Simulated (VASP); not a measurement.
OSZICAR of a VASP run on LiI (rock salt):

**OSZICAR**
```
       N       E                     dE             d eps       ncg     rms          rms(c)
DAV:   1     0.389969240673E+02    0.38997E+02   -0.36245E+03   360   0.950E+02
DAV:   2    -0.397121632230E+01   -0.42968E+02   -0.41847E+02   519   0.136E+02
DAV:   3    -0.565042712721E+01   -0.16792E+01   -0.16782E+01   444   0.318E+01
DAV:   4    -0.570845254524E+01   -0.58025E-01   -0.57889E-01   615   0.570E+00
DAV:   5    -0.570874886987E+01   -0.29632E-03   -0.29630E-03   466   0.462E-01    0.226E+00
DAV:   6    -0.569569526102E+01    0.13054E-01   -0.26363E-02   425   0.982E-01    0.146E+00
DAV:   7    -0.570061677821E+01   -0.49215E-02   -0.29511E-02   480   0.111E+00    0.344E-01
DAV:   8    -0.570150458260E+01   -0.88780E-03   -0.35573E-03   414   0.448E-01    0.843E-02
DAV:   9    -0.570150508583E+01   -0.50323E-06   -0.97169E-05   495   0.870E-02    0.449E-02
DAV:  10    -0.570151524918E+01   -0.10163E-04   -0.28674E-05   421   0.439E-02    0.216E-02
DAV:  11    -0.570152417146E+01   -0.89223E-05   -0.11640E-05   402   0.283E-02    0.405E-03
DAV:  12    -0.570152766859E+01   -0.34971E-05   -0.43204E-07   378   0.657E-03    0.736E-03
DAV:  13    -0.570152562482E+01    0.20438E-05   -0.14646E-07   224   0.374E-03    0.637E-04
DAV:  14    -0.570152535258E+01    0.27224E-06   -0.15846E-08   208   0.143E-03
   1 F= -.57015254E+01 E0= -.57012856E+01  d E =-.479445E-03
```

Task: Which electronic solver shows in the log?

Result: It is blocked Davidson (ALGO = Normal, or the opening steps of other solvers). The INCAR had ALGO = Normal.

Task: Can the final energy be trusted as converged?

Result: The run converged. It stopped with EDIFF = 1E-6, NELM = 100 (PBE GGA, plane waves, VASP's PBE PAW potentials (set 64)). The cell is charged, with a uniform compensating background.

The compound is LiI in the rock salt structure. The cell was not relaxed at this level. The run is one of a series of settings (NELECT = 10.02 against the base run), some of them coarse on purpose.
